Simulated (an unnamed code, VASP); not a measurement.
# Cross-check of H4C9 (armchair C ribbon N=9 H2 edges) between VASP and the unnamed code, part 2 of 3

One calculation is typed for both programs; each brings its own data sets. How far apart do they land? Of the first pair: The structure shown is the start of the unnamed-code relaxation below; VASP solves that cell, so the two are compared at the walk's first step.

VASP 6.6.1 and the unnamed code.

So far: Starting point; the unnamed code: relaxation, PBE.

## 3. VASP: single point, PBE, start cell, pair 1

Level of this step: PBE; plane waves and PAW (C, H) (VASP).

The same cell, functional, mesh and smearing now go to VASP, with its own data sets.

Lines of VASP's logs that name or quote its potential files are left out.

Contents of INCAR:

```
SYSTEM = H4C9
PREC = Accurate
ENCUT = 520
EDIFF = 1E-06
NELM = 120
ISMEAR = -1
SIGMA = 0.05
LREAL = .FALSE.
ALGO = Normal
GGA = PE
NBANDS = 60
LORBIT = 11
LWAVE = .FALSE.
LCHARG = .FALSE.
ISIF = 2
LASPH = .TRUE.
GGA_COMPAT = .FALSE.
EFERMI = MIDGAP
KPAR = 4
```

Contents of POSCAR:

```
H4C9
1.0
   17.9810000000      0.0000000000      0.0000000000
    0.0000000000      8.7600000000      0.0000000000
    0.0000000000      0.0000000000      4.0431186514
C H
18 8
Direct
    0.2210754686      0.5000000000      0.9891005792
    0.3628692509      0.5000000000      0.9987693532
    0.5000000000      0.5000000000      0.0013154880
    0.6371307491      0.5000000000      0.9987693532
    0.7789245314      0.5000000000      0.9891005792
    0.2210754686      0.5000000000      0.3442327866
    0.3628692509      0.5000000000      0.3345640127
    0.5000000000      0.5000000000      0.3320178778
    0.6371307491      0.5000000000      0.3345640127
    0.7789245314      0.5000000000      0.3442327866
    0.2952703965      0.5000000000      0.5050831242
    0.4312580502      0.5000000000      0.4999148366
    0.5687419498      0.5000000000      0.4999148366
    0.7047296035      0.5000000000      0.5050831242
    0.2952703965      0.5000000000      0.8282502416
    0.4312580502      0.5000000000      0.8334185292
    0.5687419498      0.5000000000      0.8334185292
    0.7047296035      0.5000000000      0.8282502416
    0.1890601746      0.5991471461      0.4278350821
    0.1890601746      0.4008528539      0.4278350821
    0.8109398254      0.5991471461      0.4278350821
    0.8109398254      0.4008528539      0.4278350821
    0.1890601746      0.5991471461      0.9054982838
    0.1890601746      0.4008528539      0.9054982838
    0.8109398254      0.5991471461      0.9054982838
    0.8109398254      0.4008528539      0.9054982838
```

Contents of KPOINTS:

```
Automatic mesh
0
Gamma
1 1 15
0 0 0
```

The projector-augmented-wave data sets are C and H (PBE family, release 64).

Launch:

```console
$ mpirun -np 4 vasp_std
```

Numbers of over 12 decimals in the logs are rounded to 6 here.

Log:

```text
[banner, memory and clock lines left out]
running    4 mpi-ranks, on    1 nodes
 distrk:  each k-point on    1 cores,    4 groups
 distr:  one band on    1 cores,    1 groups

 POSCAR found type information on POSCAR C H
 POSCAR found :  2 types and      26 ions
|                                                                             |
|               ----> ADVICE to this user running VASP <----                  |
|                                                                             |
|     You have a (more or less) 'large supercell' and for larger cells it     |
|     might be more efficient to use real-space projection operators.         |
|     Therefore, try LREAL= Auto in the INCAR file.                           |
|     Mind: For very accurate calculation, you might also keep the            |
|     reciprocal projection scheme (i.e. LREAL=.FALSE.).                      |
|                                                                             |

 LDA part: xc-table for (Slater+PW92), standard interpolation
 POSCAR, INCAR and KPOINTS ok, starting setup
 FFT: planning ... GRIDC
 FFT: planning ... GRID_SOFT
 FFT: planning ... GRID
 WAVECAR not read
 entering main loop
       N       E                     dE             d eps       ncg     rms          rms(c)
DAV:   1     0.630045294652E+03    0.63005E+03   -0.31796E+04   984   0.105E+03
DAV:   2    -0.107671953124E+03   -0.73772E+03   -0.69479E+03  1400   0.254E+02
DAV:   3    -0.208256933866E+03   -0.10058E+03   -0.10001E+03  1184   0.985E+01
DAV:   4    -0.211258935573E+03   -0.30020E+01   -0.29933E+01  1264   0.211E+01
DAV:   5    -0.211343319961E+03   -0.84384E-01   -0.84239E-01  1352   0.310E+00    0.231E+01
DAV:   6    -0.196691854831E+03    0.14651E+02   -0.16351E+01  1184   0.129E+01    0.131E+01
DAV:   7    -0.191825714161E+03    0.48661E+01   -0.13580E+01  1168   0.119E+01    0.466E+00
DAV:   8    -0.191517609399E+03    0.30810E+00   -0.11613E+00  1192   0.440E+00    0.836E-01
DAV:   9    -0.191470113688E+03    0.47496E-01   -0.22901E-01  1168   0.191E+00    0.597E-01
DAV:  10    -0.191448690015E+03    0.21424E-01   -0.40891E-02  1164   0.776E-01    0.269E-01
DAV:  11    -0.191446359455E+03    0.23306E-02   -0.38948E-03  1124   0.290E-01    0.216E-01
DAV:  12    -0.191455363870E+03   -0.90044E-02   -0.18252E-02  1012   0.441E-01    0.149E-01
DAV:  13    -0.191463362634E+03   -0.79988E-02   -0.34039E-03  1044   0.222E-01    0.654E-02
DAV:  14    -0.191466917881E+03   -0.35552E-02   -0.14031E-03  1068   0.126E-01    0.506E-02
DAV:  15    -0.191468471369E+03   -0.15535E-02   -0.27226E-04  1044   0.735E-02    0.262E-02
DAV:  16    -0.191469377987E+03   -0.90662E-03   -0.12348E-04  1056   0.434E-02    0.987E-03
DAV:  17    -0.191469836442E+03   -0.45845E-03   -0.30236E-05  1056   0.188E-02    0.608E-03
DAV:  18    -0.191470034320E+03   -0.19788E-03   -0.11208E-05   988   0.994E-03    0.381E-03
DAV:  19    -0.191470188440E+03   -0.15412E-03   -0.19595E-05   968   0.981E-03    0.273E-03
DAV:  20    -0.191470203103E+03   -0.14663E-04   -0.19468E-06   952   0.503E-03    0.818E-04
DAV:  21    -0.191470205969E+03   -0.28660E-05   -0.26423E-07   752   0.198E-03    0.853E-04
DAV:  22    -0.191470207281E+03   -0.13118E-05   -0.10647E-07   704   0.129E-03    0.155E-04
DAV:  23    -0.191470207681E+03   -0.39973E-06   -0.76077E-08   700   0.932E-04
   1 F= -.19147021E+03 E0= -.19147021E+03  d E =-.231271E-05
```

OUTCAR, selected parts (step 3):

```text
ion  position               nearest neighbor table
   1  0.221  0.500  0.989-  23 1.10  24 1.10   6 1.44  15 1.48
   2  0.363  0.500  0.999-   7 1.36  15 1.40  16 1.40
   3  0.500  0.500  0.001-   8 1.34  16 1.41  17 1.41
   4  0.637  0.500  0.999-   9 1.36  18 1.40  17 1.40
   5  0.779  0.500  0.989-  25 1.10  26 1.10  10 1.44  18 1.48
   6  0.221  0.500  0.344-  19 1.10  20 1.10   1 1.44  11 1.48
   7  0.363  0.500  0.335-   2 1.36  11 1.40  12 1.40
   8  0.500  0.500  0.332-   3 1.34  12 1.41  13 1.41
   9  0.637  0.500  0.335-   4 1.36  14 1.40  13 1.40
  10  0.779  0.500  0.344-  21 1.10  22 1.10   5 1.44  14 1.48
  11  0.295  0.500  0.505-  15 1.31   7 1.40   6 1.48
  12  0.431  0.500  0.500-  16 1.35   7 1.40   8 1.41
  13  0.569  0.500  0.500-  17 1.35   9 1.40   8 1.41
  14  0.705  0.500  0.505-  18 1.31   9 1.40  10 1.48
  15  0.295  0.500  0.828-  11 1.31   2 1.40   1 1.48
  16  0.431  0.500  0.833-  12 1.35   2 1.40   3 1.41
  17  0.569  0.500  0.833-  13 1.35   4 1.40   3 1.41
  18  0.705  0.500  0.828-  14 1.31   4 1.40   5 1.48
  19  0.189  0.599  0.428-   6 1.10
  20  0.189  0.401  0.428-   6 1.10
  21  0.811  0.599  0.428-  10 1.10
  22  0.811  0.401  0.428-  10 1.10
  23  0.189  0.599  0.905-   1 1.10
  24  0.189  0.401  0.905-   1 1.10
  25  0.811  0.599  0.905-   5 1.10
  26  0.811  0.401  0.905-   5 1.10

  LATTYP: Found a simple orthorhombic cell.
 ALAT       =     4.0431186514
 B/A-ratio  =     2.1666443049
 C/A-ratio  =     4.4473095030

 Subroutine GETGRP returns: Found  8 space group operations
 (whereof  4 operations were pure point group operations)

The static configuration has the point symmetry C_2v.
 The point group associated with its full space group is D_2h.

 Found      8 irreducible k-points:

   k-points           NKPTS =      8   k-points in BZ     NKDIM =      8   number of bands    NBANDS=     60

   dimension x,y,z NGX =   140 NGY =   70 NGZ =   30
   dimension x,y,z NGXF=   280 NGYF=  140 NGZF=   60

   ENCUT  =  520.0 eV  38.22 Ry    6.18 a.u.  33.43 16.29  7.52*2*pi/ulx,y,z

   NELECT =      80.0000    total number of electrons

 k-points in reciprocal lattice and weights: Automatic mesh
   0.00000000  0.00000000  0.00000000       0.067
   0.00000000  0.00000000  0.06666667       0.133
   0.00000000  0.00000000  0.13333333       0.133
   0.00000000  0.00000000  0.20000000       0.133
   0.00000000  0.00000000  0.26666667       0.133
   0.00000000  0.00000000  0.33333333       0.133
   0.00000000  0.00000000  0.40000000       0.133
   0.00000000  0.00000000  0.46666667       0.133

 average (electrostatic) potential at core
       1 -56.2064       2 -56.2388       3 -56.2447       4 -56.2388       5 -56.2064
       6 -56.2064       7 -56.2388       8 -56.2447       9 -56.2388      10 -56.2064
      11 -56.2005      12 -56.2366      13 -56.2366      14 -56.2005      15 -56.2005
      16 -56.2366      17 -56.2366      18 -56.2005      19 -39.6792      20 -39.6792
      21 -39.6792      22 -39.6792      23 -39.6792      24 -39.6792      25 -39.6792
      26 -39.6792

 E-fermi :  -0.9047

 k-point     1 :       0.0000    0.0000    0.0000
  band No.  band energies     occupation
    ...
     36      -4.0963      2.00000
     37      -4.0803      2.00000
     38      -2.5260      2.00000
     39      -2.0624      2.00000
     40      -1.4628      1.99997
     41      -0.3467      0.00003
     42       0.3138      0.00000
     43       0.4770      0.00000
     44       0.7237      0.00000
     45       1.1126      0.00000
    ...

 k-point     2 :       0.0000    0.0000    0.0667
  band No.  band energies     occupation
    ...
     36      -4.1759      2.00000
     37      -4.0459      2.00000
     38      -2.7686      2.00000
     39      -2.1177      2.00000
     40      -1.8195      2.00000
     41       0.0177      0.00000
     42       0.3420      0.00000
     43       0.7542      0.00000
     44       0.7631      0.00000
     45       1.1523      0.00000
    ...

 k-point     3 :       0.0000    0.0000    0.1333
  band No.  band energies     occupation
    ...
     36      -4.4008      2.00000
     37      -3.9604      2.00000
     38      -3.3245      2.00000
     39      -2.4403      2.00000
     40      -2.2821      2.00000
     41       0.4303      0.00000
     42       0.6585      0.00000
     43       0.8812      0.00000
     44       1.2709      0.00000
     45       1.4101      0.00000
    ...

  Total        9.0232696      0.4988275     73.4444886      0.0000000      0.0000000      0.0000000
  in kB       22.7007436      1.2549504    184.7716597      0.0000000      0.0000000      0.0000000
  external PRESSURE =      69.5757845 kB  Pullay stress =       0.0000000 kB

  energy-cutoff  :      520.00
  volume of cell :      636.85
      direct lattice vectors                 reciprocal lattice vectors
    17.981000000  0.000000000  0.000000000     0.055614259  0.000000000  0.000000000
     0.000000000  8.760000000  0.000000000     0.000000000  0.114155251  0.000000000
     0.000000000  0.000000000  4.043118651     0.000000000  0.000000000  0.247333825

 POSITION                                       TOTAL-FORCE (eV/Angst)
 -----------------------------------------------------------------------------------
      3.97516      4.38000      3.99905        -0.119911     -0.000000     -1.571011
      6.52475      4.38000      4.03814         0.209710     -0.000000     -1.061278
      8.99050      4.38000      0.00532         0.000000     -0.000000     -1.524944
     11.45625      4.38000      4.03814        -0.209710     -0.000000     -1.061278
     14.00584      4.38000      3.99905         0.119911     -0.000000     -1.571011
      3.97516      4.38000      1.39177        -0.119911     -0.000000      1.571011
      6.52475      4.38000      1.35268         0.209710     -0.000000      1.061278
      8.99050      4.38000      1.34239         0.000000     -0.000000      1.524944
     11.45625      4.38000      1.35268        -0.209710     -0.000000      1.061278
     14.00584      4.38000      1.39177         0.119911     -0.000000      1.571011
      5.30926      4.38000      2.04211        -0.445860     -0.000000     -2.425531
      7.75445      4.38000      2.02121        -0.036906     -0.000000     -1.400898
     10.22655      4.38000      2.02121         0.036906     -0.000000     -1.400898
     12.67174      4.38000      2.04211         0.445860     -0.000000     -2.425531
      5.30926      4.38000      3.34871        -0.445860     -0.000000      2.425531
      7.75445      4.38000      3.36961        -0.036906     -0.000000      1.400898
     10.22655      4.38000      3.36961         0.036906     -0.000000      1.400898
     12.67174      4.38000      3.34871         0.445860     -0.000000      2.425531
      3.39949      5.24853      1.72979        -0.049357      0.097515      0.377872
      3.39949      3.51147      1.72979        -0.049357     -0.097515      0.377872
     14.58151      5.24853      1.72979         0.049357      0.097515      0.377872
     14.58151      3.51147      1.72979         0.049357     -0.097515      0.377872
      3.39949      5.24853      3.66104        -0.049357      0.097515     -0.377872
      3.39949      3.51147      3.66104        -0.049357     -0.097515     -0.377872
     14.58151      5.24853      3.66104         0.049357      0.097515     -0.377872
     14.58151      3.51147      3.66104         0.049357     -0.097515     -0.377872
 -----------------------------------------------------------------------------------
    total drift:                               -0.000000      0.000000      0.000001

  FREE ENERGIE OF THE ION-ELECTRON SYSTEM (eV)
  ---------------------------------------------------
  free  energy   TOTEN  =      -191.4702076807 eV

  energy  without entropy=     -191.4702053680  energy(sigma->0) =     -191.47020652

 total charge
# of ion       s       p       d       tot
------------------------------------------
    1        0.850   1.858   0.000   2.707
    2        0.884   1.873   0.000   2.757
    3        0.885   1.875   0.000   2.760
    4        0.884   1.873   0.000   2.757
    5        0.850   1.858   0.000   2.707
    6        0.850   1.858   0.000   2.707
    7        0.884   1.873   0.000   2.757
    8        0.885   1.875   0.000   2.760
    9        0.884   1.873   0.000   2.757
   10        0.850   1.858   0.000   2.707
   11        0.888   1.869   0.000   2.756
   12        0.885   1.873   0.000   2.758
   13        0.885   1.873   0.000   2.758
   14        0.888   1.869   0.000   2.756
   15        0.888   1.869   0.000   2.756
   16        0.885   1.873   0.000   2.758
   17        0.885   1.873   0.000   2.758
   18        0.888   1.869   0.000   2.756
   19        0.654   0.045   0.000   0.699
   20        0.654   0.045   0.000   0.699
   21        0.654   0.045   0.000   0.699
   22        0.654   0.045   0.000   0.699
   23        0.654   0.045   0.000   0.699
   24        0.654   0.045   0.000   0.699
   25        0.654   0.045   0.000   0.699
   26        0.654   0.045   0.000   0.699
--------------------------------------------------
tot         21.033  33.997   0.000  55.030

[... 3 further parts left out ...]
```

## 4. Comparison

Known differences besides the potentials themselves: the cutoff is 420 eV in the unnamed code and 520 eV in VASP. Total energies have different zeros and are not compared.

Forces on 10 of the 26 atoms, those with the largest forces and the largest differences (eV/Å; atoms numbered as in POSCAR):

| atom | unnamed code x, y, z | VASP x, y, z |
| --- | --- | --- |
| C5 | 0.118, 0.000, -1.553 | 0.120, 0.000, -1.571 |
| C6 | -0.118, 0.000, 1.553 | -0.120, 0.000, 1.571 |
| C10 | 0.118, 0.000, 1.553 | 0.120, 0.000, 1.571 |
| C11 | -0.441, 0.000, -2.409 | -0.446, 0.000, -2.426 |
| C14 | 0.441, 0.000, -2.409 | 0.446, 0.000, -2.426 |
| C15 | -0.441, 0.000, 2.409 | -0.446, 0.000, 2.426 |
| C18 | 0.441, 0.000, 2.409 | 0.446, 0.000, 2.426 |
| H24 | -0.036, -0.079, -0.369 | -0.049, -0.098, -0.378 |
| H25 | 0.036, 0.079, -0.369 | 0.049, 0.098, -0.378 |
| H26 | 0.036, -0.079, -0.369 | 0.049, -0.098, -0.378 |

The forces differ by 10.0 meV/Å r.m.s., which is 1.2 % of the r.m.s. force of 0.822 eV/Å (both taken over all components).

## 5. The unnamed code: relaxation, PBE

This run makes the geometry at which the two programs are then compared.

The structure compared here is the end of the unnamed-code relaxation.

This is the run of step 2 again, met here at its other cell.

## 6. VASP: single point, PBE, relaxed atoms in a fixed cell, pair 2

The same cell, functional, mesh and smearing now go to VASP, with its own data sets.

INCAR, as its differences from that of step 3:

```diff
@@ -2,3 +2,3 @@
 PREC = Accurate
-ENCUT = 520
+ENCUT = 600
 EDIFF = 1E-06
```

Contents of POSCAR:

```
H4C9
1.0
   17.9810000000      0.0000000000      0.0000000000
    0.0000000000      8.7600000000      0.0000000000
    0.0000000000      0.0000000000      4.0431186514
C H
18 8
Direct
    0.2173261563      0.5000000000      0.9841716950
    0.3613472060      0.5000000000      0.9964785280
    0.5000000000      0.5000000000      0.9983585526
    0.6386527940      0.5000000000      0.9964785280
    0.7826738437      0.5000000000      0.9841716950
    0.2173261563      0.5000000000      0.3491616383
    0.3613472060      0.5000000000      0.3368548054
    0.5000000000      0.5000000000      0.3349747808
    0.6386527940      0.5000000000      0.3368548054
    0.7826738437      0.5000000000      0.3491616383
    0.2924959750      0.5000000000      0.5003733862
    0.4304027242      0.5000000000      0.4972242999
    0.5695972758      0.5000000000      0.4972242999
    0.7075040250      0.5000000000      0.5003733862
    0.2924959750      0.5000000000      0.8329599472
    0.4304027242      0.5000000000      0.8361090335
    0.5695972758      0.5000000000      0.8361090335
    0.7075040250      0.5000000000      0.8329599472
    0.1861080433      0.5991931763      0.4422109278
    0.1861080433      0.4008068237      0.4422109278
    0.8138919567      0.5991931763      0.4422109278
    0.8138919567      0.4008068237      0.4422109278
    0.1861080433      0.5991931763      0.8911224056
    0.1861080433      0.4008068237      0.8911224056
    0.8138919567      0.5991931763      0.8911224056
    0.8138919567      0.4008068237      0.8911224056
```

KPOINTS is that of step 3.

Launch:

```console
$ mpirun -np 4 vasp_std
```

Log:

```text
[banner, memory and clock lines left out]
running    4 mpi-ranks, on    1 nodes
[...]
[... a notice as in an earlier step ...]

 LDA part: xc-table for (Slater+PW92), standard interpolation
 POSCAR, INCAR and KPOINTS ok, starting setup
[...]
entering main loop
       N       E                     dE             d eps       ncg     rms          rms(c)
DAV:   1     0.661522429724E+03    0.66152E+03   -0.33539E+04   968   0.117E+03
DAV:   2    -0.966464290851E+02   -0.75817E+03   -0.70564E+03  1416   0.260E+02
DAV:   3    -0.206907002484E+03   -0.11026E+03   -0.10957E+03  1180   0.103E+02
DAV:   4    -0.210357589179E+03   -0.34506E+01   -0.34409E+01  1256   0.227E+01
[...]
DAV:  20    -0.191892713302E+03   -0.10570E-04   -0.18774E-06   888   0.599E-03    0.445E-04
DAV:  21    -0.191892716025E+03   -0.27224E-05   -0.49718E-07   748   0.269E-03    0.682E-04
DAV:  22    -0.191892716831E+03   -0.80672E-06   -0.81008E-08   712   0.126E-03
   1 F= -.19189272E+03 E0= -.19189272E+03  d E =-.418722E-06
```

OUTCAR, selected parts (step 6):

```text
  Total        0.0743629     -0.2960461     59.7894568      0.0000000      0.0000000      0.0000000
  in kB        0.1870822     -0.7447928    150.4183279      0.0000000      0.0000000      0.0000000
  external PRESSURE =      49.9535391 kB  Pullay stress =       0.0000000 kB

 POSITION                                       TOTAL-FORCE (eV/Angst)
 -----------------------------------------------------------------------------------
      3.90774      4.38000      3.97912        -0.012403      0.000000     -0.019445
      6.49738      4.38000      4.02888        -0.008022      0.000000     -0.003244
      8.99050      4.38000      4.03648         0.000000      0.000000     -0.005561
     11.48362      4.38000      4.02888         0.008022      0.000000     -0.003244
     14.07326      4.38000      3.97912         0.012403      0.000000     -0.019445
      3.90774      4.38000      1.41170        -0.012403      0.000000      0.019445
      6.49738      4.38000      1.36194        -0.008022      0.000000      0.003244
      8.99050      4.38000      1.35434         0.000000      0.000000      0.005561
     11.48362      4.38000      1.36194         0.008022      0.000000      0.003244
     14.07326      4.38000      1.41170         0.012403      0.000000      0.019445
      5.25937      4.38000      2.02307        -0.002433      0.000000     -0.032744
      7.73907      4.38000      2.01034         0.001124      0.000000     -0.022043
     10.24193      4.38000      2.01034        -0.001124      0.000000     -0.022043
     12.72163      4.38000      2.02307         0.002433      0.000000     -0.032744
[...]
-----------------------------------------------------------------------------------
    total drift:                               -0.000000      0.000000      0.000005

  FREE ENERGIE OF THE ION-ELECTRON SYSTEM (eV)
  ---------------------------------------------------
  free  energy   TOTEN  =      -191.8927168314 eV

  energy  without entropy=     -191.8927164127  energy(sigma->0) =     -191.89271662

[... 1 part as in an earlier step ...]

[... 2 further parts left out ...]
[key lines of the parts left out:]
E-fermi :  -0.8667
```

## 7. Side by side

What differs besides the data sets and the points named for the pairs above, as far as they apply: the cutoff is 420 eV in the unnamed code and 600 eV in VASP. Total energies have different zeros and are not compared.

Compared:

| quantity | unnamed code | VASP | difference |
| --- | --- | --- | --- |
| pressure (GPa) | 4.99 | 5.00 | 0.00 |
| gap on the k mesh (eV) | 1.305 | 1.302 | +0.003 |

The largest component of a force difference here is 23 meV/Å. A gap on the mesh is an upper bound, since the band edges may lie between its points.

(Part 2 of 3 ends here.)

[Lines on the potential files, build, host, timing and source positions are cut from VASP's logs without a mark.]

[Logs are printed without paths, hosts, clocks, repeated set-up lines and the standing remarks that a program may print on its own settings, such as how far it seeks lower states.]

[Hosts, paths, dates, database ids (printed as entryN), source tags and the programs' standing remarks are cut or masked in the printed files.]

[VASP runs that did not converge can be left out without a line of their own.]
